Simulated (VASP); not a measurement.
A convergence study with VASP on Se (atoms displaced from the space group 152 structure): a few settings are varied, all else stays as given below, so the limit is that of these other settings. The cell's lengths are 1 % over those of the tabulated start and one atom is moved, so it is off equilibrium.

```
Se
1.0
    2.20685    -3.82238     0.00000
    2.20685     3.82238     0.00000
    0.00000     0.00000     4.99950
Se
3
Cartesian
  0.49654   0.86003   3.33300
  3.42062   0.00000   0.00000
  0.55714  -0.86003   1.66650
```

All values below come from PBE GGA, VASP's PBE PAW potentials (set 64) (plane waves; VASP 6.6.1). The last row used: 900 eV cut-off, 5×5×4 Γ-centred mesh, Gaussian smearing of 0.050 eV, potentials Se_GW.

Energies of different potentials or hybrids have different zeros.

```json
[
 {"setting": "ENCUT = 300, POTCAR Se", "E (eV/atom)": "-3.4982", "pressure (GPa)": "0.70", "largest force (eV/Å)": "0.193", "plane waves": "1006"},
 {"setting": "ENCUT = 400, POTCAR Se", "E (eV/atom)": "-3.4984", "pressure (GPa)": "0.68", "largest force (eV/Å)": "0.194", "plane waves": "1552"},
 {"setting": "ENCUT = 520, POTCAR Se", "E (eV/atom)": "-3.4986", "pressure (GPa)": "0.70", "largest force (eV/Å)": "0.194", "plane waves": "2293"},
 {"setting": "ENCUT = 700, POTCAR Se", "E (eV/atom)": "-3.4987", "pressure (GPa)": "0.70", "largest force (eV/Å)": "0.194", "plane waves": "3579"},
 {"setting": "ENCUT = 900, POTCAR Se", "E (eV/atom)": "-3.4987", "pressure (GPa)": "0.70", "largest force (eV/Å)": "0.194", "plane waves": "5194"},
 {"setting": "ENCUT = 300, POTCAR Se_GW", "E (eV/atom)": "-3.5023", "pressure (GPa)": "0.65", "largest force (eV/Å)": "0.195", "plane waves": "1006"},
 {"setting": "ENCUT = 400, POTCAR Se_GW", "E (eV/atom)": "-3.5025", "pressure (GPa)": "0.62", "largest force (eV/Å)": "0.196", "plane waves": "1552"},
 {"setting": "ENCUT = 520, POTCAR Se_GW", "E (eV/atom)": "-3.5026", "pressure (GPa)": "0.65", "largest force (eV/Å)": "0.196", "plane waves": "2293"},
 {"setting": "ENCUT = 700, POTCAR Se_GW", "E (eV/atom)": "-3.5027", "pressure (GPa)": "0.64", "largest force (eV/Å)": "0.197", "plane waves": "3579"},
 {"setting": "ENCUT = 900, POTCAR Se_GW", "E (eV/atom)": "-3.5027", "pressure (GPa)": "0.65", "largest force (eV/Å)": "0.197", "plane waves": "5194"}
]
```

Left out are rungs that failed or repeat a setting and relaxations that didn't move; long series are thinned to 24 rows.

The compound is Se in the trig structure. The cell was not relaxed at this level, it is distorted from the ideal structure.
